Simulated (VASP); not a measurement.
# Zr2P (P4_2/mnm) in VASP: single point with PBE

Aim: the single point of Zr2P with PBE.

All numbers are computed with VASP 6.6.1; they aren't measurements. Logs are shortened: lines on timing, memory, paths and dates and some standing lists are left out, and cuts for length are marked.

## (1) The cell of the first run

It takes space group P4_2/mnm (No. 136, tetragonal). Conventional cell: a = 5.992 Å, b = 5.992 Å, c = 3.696 Å, α = 90.00°, β = 90.00°, γ = 90.00°. Zr (site symmetry m2m) has 3 P at 2.51 to 2.53 Å within 3.3 Å. P (site symmetry mmm) has 6 Zr at 2.51 to 2.53 Å within 3.3 Å.

## (2) Single point, PBE

Input file INCAR:

```
SYSTEM = Zr2P
PREC = Accurate
ENCUT = 500
EDIFF = 1E-6
ISMEAR = 0
SIGMA = 0.1
LREAL = .FALSE.
LASPH = .TRUE.
NELM = 120
ALGO = Normal
ISIF = 2
LWAVE = .FALSE.
LCHARG = .TRUE.
GGA = PE
LELF = .TRUE.
LVHAR = .TRUE.
NBANDS = 38
GGA_COMPAT = .FALSE.
```

Input file KPOINTS:

```
regular mesh
0
G
  4 4 6
  0 0 0
```

Input file POSCAR:

```
Zr2P
1.0
    5.9922293793      0.0000000000      0.0000000000
    0.0000000000      5.9922293793      0.0000000000
    0.0000000000      0.0000000000      3.6957173718
Zr P
4 2
Direct
    0.2957524665      0.2957524665      0.0000000000
    0.2042475335      0.7957524665      0.5000000000
    0.7042475335      0.7042475335      0.0000000000
    0.7957524665      0.2042475335      0.5000000000
    0.0000000000      0.0000000000      0.0000000000
    0.5000000000      0.5000000000      0.5000000000
```

Potentials or basis: VASP PAW PBE potentials, release 64 (Zr_sv, P).

Started as:

```sh
$ cat potpaw_PBE.64/Zr_sv/POTCAR potpaw_PBE.64/P/POTCAR > POTCAR
$ mpirun -np 1 vasp_std > vasp.out
```

OUTCAR:

```text
SYSTEM = Zr2P
   PREC = Accurate
   ENCUT = 500
   EDIFF = 1E-6
   ISMEAR = 0
   LREAL = .FALSE.
   LASPH = .TRUE.
   NELM = 120
   ISIF = 2
   GGA = PE

 ion  position               nearest neighbor table
   1  0.296  0.296  0.000-   5 2.51   6 2.53   6 2.53   3 3.46   4 3.56   2 3.56   4 3.56   2 3.56
                             2 3.56   2 3.56   4 3.56   4 3.56
   2  0.204  0.796  0.500-   6 2.51   5 2.53   5 2.53   4 3.46   1 3.56   1 3.56   3 3.56   3 3.56
                             1 3.56   1 3.56   3 3.56   3 3.56
   3  0.704  0.704  0.000-   5 2.51   6 2.53   6 2.53   1 3.46   4 3.56   2 3.56   4 3.56   2 3.56
                             4 3.56   4 3.56   2 3.56   2 3.56
   4  0.796  0.204  0.500-   6 2.51   5 2.53   5 2.53   2 3.46   3 3.56   1 3.56   3 3.56   1 3.56
                             3 3.56   3 3.56   1 3.56   1 3.56
   5  0.000  0.000  0.000-   1 2.51   3 2.51   2 2.53   4 2.53   2 2.53   4 2.53
   6  0.500  0.500  0.500-   2 2.51   4 2.51   3 2.53   1 2.53   1 2.53   3 2.53

  LATTYP: Found a simple tetragonal cell.
 ALAT       =     5.9922293793
 C/A-ratio  =     0.6167516525

  Lattice vectors:

 A1 = (   5.9922293793,   0.0000000000,   0.0000000000)
 A2 = (   0.0000000000,   5.9922293793,   0.0000000000)
 A3 = (   0.0000000000,   0.0000000000,   3.6957173718)

Analysis of symmetry for initial positions (statically):
=====================================================================
 Subroutine PRICEL returns:
 Original cell was already a primitive cell.

 Routine SETGRP: Setting up the symmetry group for a
 simple tetragonal supercell.

 Subroutine GETGRP returns: Found 16 space group operations
 (whereof  8 operations were pure point group operations)
 out of a pool of 16 trial point group operations.

The static configuration has the point symmetry D_2h.
 The point group associated with its full space group is D_4h.

Analysis of symmetry for dynamics (positions and initial velocities):
=====================================================================
 Subroutine PRICEL returns:
 Original cell was already a primitive cell.

 Routine SETGRP: Setting up the symmetry group for a
 simple tetragonal supercell.

 Subroutine GETGRP returns: Found 16 space group operations
 (whereof  8 operations were pure point group operations)
 out of a pool of 16 trial point group operations.

The dynamic configuration has the point symmetry D_2h.
 The point group associated with its full space group is D_4h.

 Subroutine INISYM returns: Found 16 space group operations
 (whereof  8 operations are pure point group operations),
 and found     1 'primitive' translations

----------------------------------------------------------------------------------------

                                     Primitive cell

  volume of cell :     132.7014

  direct lattice vectors                    reciprocal lattice vectors
     5.992229379  0.000000000  0.000000000     0.166882797  0.000000000  0.000000000
     0.000000000  5.992229379  0.000000000     0.000000000  0.166882797  0.000000000
     0.000000000  0.000000000  3.695717372     0.000000000  0.000000000  0.270583462

  length of vectors
     5.992229379  5.992229379  3.695717372     0.166882797  0.166882797  0.270583462

  position of ions in fractional coordinates (direct lattice)
     0.295752466  0.295752466  0.000000000
     0.204247534  0.795752466  0.500000000
     0.704247534  0.704247534  0.000000000
     0.795752466  0.204247534  0.500000000
     0.000000000  0.000000000  0.000000000
     0.500000000  0.500000000  0.500000000

  ion indices of the primitive-cell ions
   primitive index   ion index
                 1           1
                 2           2
                 3           3
                 4           4
                 5           5
                 6           6

----------------------------------------------------------------------------------------

 KPOINTS: regular mesh

Automatic generation of k-mesh.
 Grid dimensions read from file:
 generate k-points for:    4    4    6

 Generating k-lattice:

  Cartesian coordinates                     Fractional coordinates (reciprocal lattice)
     0.041720699  0.000000000  0.000000000     0.250000000  0.000000000  0.000000000
     0.000000000  0.041720699  0.000000000     0.000000000  0.250000000  0.000000000
     0.000000000  0.000000000  0.045097244     0.000000000  0.000000000  0.166666667

  Length of vectors
     0.041720699  0.041720699  0.045097244

  Shift w.r.t. Gamma in fractional coordinates (k-lattice)
     0.000000000  0.000000000  0.000000000

 Subroutine IBZKPT returns following result:
 ===========================================

 Found     24 irreducible k-points:

 Following reciprocal coordinates:
            Coordinates               Weight
  0.000000  0.000000  0.000000      1.000000
  0.250000  0.000000  0.000000      4.000000
  0.500000  0.000000  0.000000      2.000000
  0.250000  0.250000  0.000000      4.000000
  0.500000  0.250000  0.000000      4.000000
  0.500000  0.500000  0.000000      1.000000
[... 16 lines left out ...]
  0.500000  0.250000  0.500000      4.000000
  0.500000  0.500000  0.500000      1.000000
   k-points           NKPTS =     24   k-points in BZ     NKDIM =     24   number of bands    NBANDS=     38
   number of dos      NEDOS =    301   number of ions     NIONS =      6
   total plane-waves  NPLWV =  64512
   dimension x,y,z NGX =    48 NGY =   48 NGZ =   28
   dimension x,y,z NGXF=    96 NGYF=   96 NGZF=   56
   ions per type =               4   2
   NGX,Y,Z   is equivalent  to a cutoff of  13.32, 13.32, 12.60 a.u.
   NGXF,Y,Z  is equivalent  to a cutoff of  26.63, 26.63, 25.19 a.u.
 SYSTEM =  Zr2P
   PREC   = accura    normal or accurate (medium, high low for compatibility)
   ISTART =      0    job   : 0-new  1-cont  2-samecut
   ICHARG =      2    charge: 1-file 2-atom 10-const
   ISPIN  =      1    spin polarized calculation?
   LNONCOLLINEAR =      F non collinear calculations
   LSORBIT =      F    spin-orbit coupling
   LASPH  =      T    aspherical Exc in radial PAW
   ENCUT  =  500.0 eV  36.75 Ry    6.06 a.u.  10.93 10.93  6.74*2*pi/ulx,y,z
   NELM   =    120;   NELMIN=  2; NELMDL= -5     # of ELM steps
   EDIFF  = 0.1E-05   stopping-criterion for ELM
   LREAL  =      F    real-space projection
   EDIFFG = 0.1E-04   stopping-criterion for IOM
   NSW    =      0    number of steps for IOM
   IBRION =     -1    ionic relax: 0-MD 1-quasi-New 2-CG
   NFREE  =      0    steps in history (QN), initial steepest desc. (CG)
   ISIF   =      2    stress and relaxation
   ISYM   =      2    0-nonsym 1-usesym 2-fastsym
   POTIM  = 0.5000    time-step for ionic-motion
   TEBEG  =    0.0;   TEEND  =   0.0 temperature during run
   PSTRESS=    0.0 pullay stress
   NELECT =      58.0000    total number of electrons
   NUPDOWN=      -1.0000    fix difference up-down
   EMIN   =  10.00;   EMAX   =-10.00  energy-range for DOS
   EFERMI =   0.00;   METHOD = LEGACY
   ISMEAR =     0;   SIGMA  =   0.10  broadening in eV -4-tet -1-fermi 0-gaus
   EFERMI_NEDOS =   21; number of points for ismear=-14 and -15
   IALGO  =     38    algorithm
   IMIX   =      4    mixing-type and parameters
     AMIX     =   0.40;   BMIX     =  1.00
     AMIX_MAG =   1.60;   BMIX_MAG =  1.00
  volume/ion in A,a.u.               =      22.12       149.25
  Fermi-wavevector in a.u.,A,eV,Ry     =   1.242393  2.347782 21.001138  1.543540
  Thomas-Fermi vector in A             =   2.376749
   LORBIT       =      0    0 simple, 1 ext, 2 COOP (PROOUT), +10 PAW based schemes
   GGA     = PE    functional components
   LHFCALC =     F    Hartree Fock is set to
   AEXX    =    0.0000 exact exchange contribution
   IVDW    =     0    specifies the selected vdW correction
   LEPSILON=     F    determine dielectric tensor
   LRPA    =     F    only Hartree local field effects (RPA)
 non-spin polarized calculation
 Gauss-broadening in eV      SIGMA  =   0.10
  energy-cutoff  :      500.00
  volume of cell :      132.70
 maximum number of plane-waves:      3392
 NGX is ok and might be reduce to    48
   NGX = 21   NGY = 21   NGZ = 13

 number of electron      57.9999999 magnetization

 Free energy of the ion-electron system (eV)
  ---------------------------------------------------
  ext. energy  EPLUGINS =         0.00000000
  ---------------------------------------------------
  free energy    TOTEN  =       -49.89224341 eV

  energy without entropy =      -49.87978837  energy(sigma->0) =      -49.88601589

 E-fermi :   7.9455     XC(G=0): -10.6223

 val. band max:        7.9285128104   @ k =   0.2500   0.2500   0.5000
 cond. band min:       7.9883985890   @ k =   0.0000   0.0000   0.0000
 fundamental gap:      0.0598857786
 Fermi energy:         7.9455048712

 k-point     1 :       0.0000    0.0000    0.0000
  band No.  band energies     occupation
      1     -41.0939      2.00000
      2     -41.0559      2.00000
      3     -41.0559      2.00000
      4     -41.0410      2.00000
      5     -19.4896      2.00000
      6     -19.2155      2.00000
[... 30 lines left out ...]
     37      10.7848      0.00000
     38      11.0550      0.00000

 k-point     2 :       0.2500    0.0000    0.0000
  band No.  band energies     occupation
      1     -41.0888      2.00000
      2     -41.0623      2.00000
      3     -41.0534      2.00000
      4     -41.0424      2.00000
      5     -19.4503      2.00000
      6     -19.2632      2.00000
[... 30 lines left out ...]
     37      10.2295      0.00000
     38      10.7491      0.00000

 k-point     3 :       0.5000    0.0000    0.0000
  band No.  band energies     occupation
      1     -41.0760      2.00000
      2     -41.0760      2.00000
      3     -41.0475      2.00000
      4     -41.0475      2.00000
      5     -19.3583      2.00000
      6     -19.3583      2.00000
[... 30 lines left out ...]
     37      10.1958      0.00000
[... 781 lines left out ...]
 k-point    23 :       0.5000    0.2500    0.5000
  band No.  band energies     occupation
      1     -41.0583      2.00000
      2     -41.0583      2.00000
      3     -41.0485      2.00000
      4     -41.0485      2.00000
      5     -19.3769      2.00000
      6     -19.3769      2.00000
[... 30 lines left out ...]
     37      10.9164      0.00000
     38      10.9164      0.00000

 k-point    24 :       0.5000    0.5000    0.5000
  band No.  band energies     occupation
      1     -41.0582      2.00000
      2     -41.0582      2.00000
      3     -41.0486      2.00000
      4     -41.0486      2.00000
      5     -19.4082      2.00000
      6     -19.4082      2.00000
[... 30 lines left out ...]
     37      10.9587      0.00000
     38      10.9587      0.00000

------------------------ aborting loop because EDIFF is reached ----------------------------------------

  FORCE on cell =-STRESS in cart. coord.  units (eV):
  Direction    XX          YY          ZZ          XY          YZ          ZX
  --------------------------------------------------------------------------------------
  -------------------------------------------------------------------------------------
  Total        0.1407257      0.1407257      0.1059938      0.0000000      0.0000000      0.0000000
  in kB        1.6990592      1.6990592      1.2797214      0.0000000      0.0000000      0.0000000
  external PRESSURE =       1.5592800 kB  Pullay stress =       0.0000000 kB

 VOLUME and BASIS-vectors are now :
 -----------------------------------------------------------------------------
  energy-cutoff  :      500.00
  volume of cell :      132.70
      direct lattice vectors                 reciprocal lattice vectors
     5.992229379  0.000000000  0.000000000     0.166882797  0.000000000  0.000000000
     0.000000000  5.992229379  0.000000000     0.000000000  0.166882797  0.000000000
     0.000000000  0.000000000  3.695717372     0.000000000  0.000000000  0.270583462

 POSITION                                       TOTAL-FORCE (eV/Angst)
 -----------------------------------------------------------------------------------
      1.77222      1.77222      0.00000        -0.003481     -0.003481     -0.000000
      1.22390      4.76833      1.84786         0.003481     -0.003481     -0.000000
      4.22001      4.22001      0.00000         0.003481      0.003481      0.000000
      4.76833      1.22390      1.84786        -0.003481      0.003481      0.000000
      0.00000      0.00000      0.00000         0.000000     -0.000000     -0.000000
      2.99611      2.99611      1.84786         0.000000     -0.000000     -0.000000
 -----------------------------------------------------------------------------------
    total drift:                                0.000000     -0.000000      0.000000

  FREE ENERGIE OF THE ION-ELECTRON SYSTEM (eV)
  ---------------------------------------------------
  free  energy   TOTEN  =       -49.8922434123 eV

  energy  without entropy=      -49.8797883680  energy(sigma->0) =      -49.88601589
```

It took 1.9 min on 1 thread of Intel Xeon 8481C, shared host; peak memory 0.28 GiB.

What came out:

- Free energy: -49.8922 eV
- Pressure: 0.2 GPa
- Largest force: 0.005 eV/Å
- Band gap on the k mesh: zero (bands 29 and 30 overlap by 1.69 eV)

Forces on the atoms (eV/Å):
```
Zr  -0.003 -0.003  0.000
Zr   0.003 -0.003  0.000
Zr   0.003  0.003  0.000
Zr  -0.003  0.003  0.000
P    0.000  0.000  0.000
P    0.000  0.000  0.000
```

Levels at points of the mesh, in eV from the Fermi level:
```tsv
k point	band 27	band 28	band 29	band 30	band 31	band 32	band 33	band 34
(0.00, 0.00, 0.00)	-0.23	0.04	0.32	0.32	0.47	0.63	0.78	1.45
(0.50, 0.00, 0.00)	-0.72	-0.72	1.00	1.00	1.03	1.03	1.43	1.43
(0.50, 0.50, 0.00)	-0.75	-0.75	0.55	0.55	0.63	0.63	1.28	1.28
(0.00, 0.00, 0.50)	-1.01	-1.01	-0.69	-0.69	1.86	1.86	2.15	2.15
(0.50, 0.00, 0.50)	-1.05	-1.05	-0.31	-0.31	1.69	1.69	2.09	2.09
(0.50, 0.50, 0.50)	-0.78	-0.78	-0.58	-0.58	0.83	0.83	2.31	2.31
```

The gap in the log of VASP goes by the Fermi energy; the results here count the filled bands.